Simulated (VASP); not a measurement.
All values below come from TPSS meta-GGA, VASP's PBE PAW potentials (set 64) (plane waves; VASP 6.6.1).

VASP ran on this input.

### INCAR
```
SYSTEM = BaTiO3
PREC = Accurate
ENCUT = 520
EDIFF = 1E-6
NELM = 100
ALGO = Normal
LREAL = .FALSE.
LASPH = .TRUE.
ISMEAR = 0
SIGMA = 0.05
METAGGA = TPSS
LMIXTAU = .TRUE.
LMAXMIX = 4
LWAVE = .FALSE.
LCHARG = .FALSE.
IBRION = 2
ISIF = 3
NSW = 60
EDIFFG = -0.02
```

POSCAR:
```
BaTiO3
1.0
  4.0155459338   0.0000000000   0.0000000000
  0.0000000000   4.0155459338   0.0000000000
  0.0000000000   0.0000000000   4.0155459338
Ba Ti O
1 1 3
direct
  0.0000000000   0.0000000000   0.0000000000
  0.5000000000   0.5000000000   0.5000000000
  0.5000000000   0.0000000000   0.5000000000
  0.0000000000   0.5000000000   0.5000000000
  0.5000000000   0.5000000000   0.0000000000
```

File KPOINTS:
```
kpoints
0
G
  5 5 5
0 0 0
```

POTCAR, in this order: Ba_sv Ti_sv O (PBE.64 set). Program: vasp_std.

Output

### OSZICAR
```
       N       E                     dE             d eps       ncg     rms          rms(c)
DAV:   1     0.540958621035E+03    0.54096E+03   -0.21918E+04   520   0.205E+03
DAV:   2     0.484212946408E+02   -0.49254E+03   -0.48480E+03   608   0.625E+02
DAV:   3    -0.364791998999E+02   -0.84900E+02   -0.81565E+02   888   0.241E+02
DAV:   4    -0.430910962335E+02   -0.66119E+01   -0.65974E+01   760   0.671E+01
DAV:   5    -0.434871589973E+02   -0.39606E+00   -0.39597E+00   776   0.141E+01    0.222E+01
DAV:   6    -0.659600638891E+02   -0.22473E+02   -0.23094E+02   480   0.155E+02    0.180E+01
DAV:   7    -0.627818468330E+02    0.31782E+01   -0.81197E+00   768   0.314E+01    0.122E+01
DAV:   8    -0.613747923114E+02    0.14071E+01   -0.28040E+01   640   0.330E+01    0.588E+00
DAV:   9    -0.617421539579E+02   -0.36736E+00   -0.32307E+00   576   0.158E+01    0.281E+00
DAV:  10    -0.618733373459E+02   -0.13118E+00   -0.65094E-01   680   0.630E+00    0.298E+00
DAV:  11    -0.617727602472E+02    0.10058E+00   -0.13558E+00   608   0.809E+00    0.906E-01
DAV:  12    -0.617688926311E+02    0.38676E-02   -0.99780E-02   592   0.233E+00    0.304E-01
DAV:  13    -0.617672702559E+02    0.16224E-02   -0.37335E-03   584   0.602E-01    0.245E-01
DAV:  14    -0.617690579487E+02   -0.17877E-02   -0.92008E-03   576   0.769E-01    0.149E-01
DAV:  15    -0.617693097618E+02   -0.25181E-03   -0.34136E-03   672   0.395E-01    0.117E-01
DAV:  16    -0.617692383864E+02    0.71375E-04   -0.27159E-04   680   0.150E-01    0.649E-02
DAV:  17    -0.617692342544E+02    0.41320E-05   -0.10134E-04   624   0.836E-02    0.120E-02
DAV:  18    -0.617692409991E+02   -0.67447E-05   -0.33551E-05   616   0.565E-02    0.807E-03
DAV:  19    -0.617692480289E+02   -0.70299E-05   -0.49331E-06   616   0.228E-02    0.106E-02
DAV:  20    -0.617692482214E+02   -0.19245E-06   -0.46508E-06   552   0.195E-02
   1 F= -.61769248E+02 E0= -.61769248E+02  d E =-.617692E+02
```

OUTCAR:
```
------------------------ aborting loop because EDIFF is reached ----------------------------------------
  FORCE on cell =-STRESS in cart. coord.  units (eV):
  Direction    XX          YY          ZZ          XY          YZ          ZX
  --------------------------------------------------------------------------------------
  Total        0.0158675      0.0158675      0.0158675      0.0000000     -0.0000000      0.0000000
  in kB        0.3926307      0.3926307      0.3926307      0.0000000     -0.0000000      0.0000000
  external PRESSURE =       0.3926307 kB  Pullay stress =       0.0000000 kB
  volume of cell :       64.75
      direct lattice vectors                 reciprocal lattice vectors
     4.015545934  0.000000000  0.000000000     0.249032141  0.000000000  0.000000000
     0.000000000  4.015545934  0.000000000     0.000000000  0.249032141  0.000000000
     0.000000000  0.000000000  4.015545934     0.000000000  0.000000000  0.249032141
 POSITION                                       TOTAL-FORCE (eV/Angst)
 -----------------------------------------------------------------------------------
      0.00000      0.00000      0.00000         0.000000      0.000000      0.000000
      2.00777      2.00777      2.00777         0.000000      0.000000      0.000000
      2.00777      0.00000      2.00777         0.000000      0.000000      0.000000
      0.00000      2.00777      2.00777         0.000000      0.000000      0.000000
      2.00777      2.00777      0.00000         0.000000      0.000000      0.000000
 -----------------------------------------------------------------------------------
    total drift:                                0.000000      0.000000     -0.000000
  FREE ENERGIE OF THE ION-ELECTRON SYSTEM (eV)
  ---------------------------------------------------
  free  energy   TOTEN  =       -61.7692482214 eV

  energy  without entropy=      -61.7692482214  energy(sigma->0) =      -61.76924822

 reached required accuracy - stopping structural energy minimisation
```
(Selected blocks of OUTCAR.)

OUTCAR:
```
 val. band max:        3.5010944365   @ k =   0.4000   0.4000   0.4000

 cond. band min:       5.4213760145   @ k =   0.0000   0.0000   0.0000


 Fermi energy:         3.7697700089

 k-point     1 :       0.0000    0.0000    0.0000
  band No.  band energies     occupation
      1     -54.0067      2.00000
      2     -29.7400      2.00000
      3     -29.7400      2.00000
      4     -29.7400      2.00000
      5     -21.3502      2.00000
      6     -13.7710      2.00000
      7     -13.1166      2.00000
      8     -13.1166      2.00000
      9      -6.4278      2.00000
     10      -6.4278      2.00000
     11      -6.4278      2.00000
     12       1.2485      2.00000
     13       1.2485      2.00000
     14       1.2485      2.00000
     15       2.5137      2.00000
     16       2.5137      2.00000
     17       2.5137      2.00000
     18       3.4536      2.00000
     19       3.4536      2.00000
     20       3.4536      2.00000
     21       5.4214      0.00000
     22       5.4214      0.00000
     23       5.4214      0.00000
     24       7.5497      0.00000

 k-point     2 :       0.2000    0.0000    0.0000
  band No.  band energies     occupation
      1     -54.0064      2.00000
      2     -29.7582      2.00000
      3     -29.7395      2.00000
      4     -29.7395      2.00000
      5     -21.3081      2.00000
      6     -13.8042      2.00000
      7     -13.1047      2.00000
      8     -13.0703      2.00000
      9      -6.3707      2.00000
     10      -6.3707      2.00000
     11      -6.2963      2.00000
     12       0.6637      2.00000
     13       1.1355      2.00000
     14       1.1355      2.00000
     15       2.1402      2.00000
     16       2.1402      2.00000
     17       2.1882      2.00000
     18       2.6310      2.00000
     19       3.2112      2.00000
     20       3.2112      2.00000
     21       5.4746      0.00000
     22       6.1152      0.00000
     23       6.1152      0.00000
     24       7.5518      0.00000
...
```

Unless said otherwise, spin-orbit coupling is left out, though it shifts the bands of the heavy elements here.

The compound is BaTiO3 in the cubic perovskite structure, the ideal cubic form; the compound distorts at low or room temperature. It was relaxed first. The start is the result of an earlier pass. The band edges are those on the 5×5×5 mesh, which misses R (0.5, 0.5, 0.5), where the valence band has its true maximum, so the gap between them is somewhat too wide.
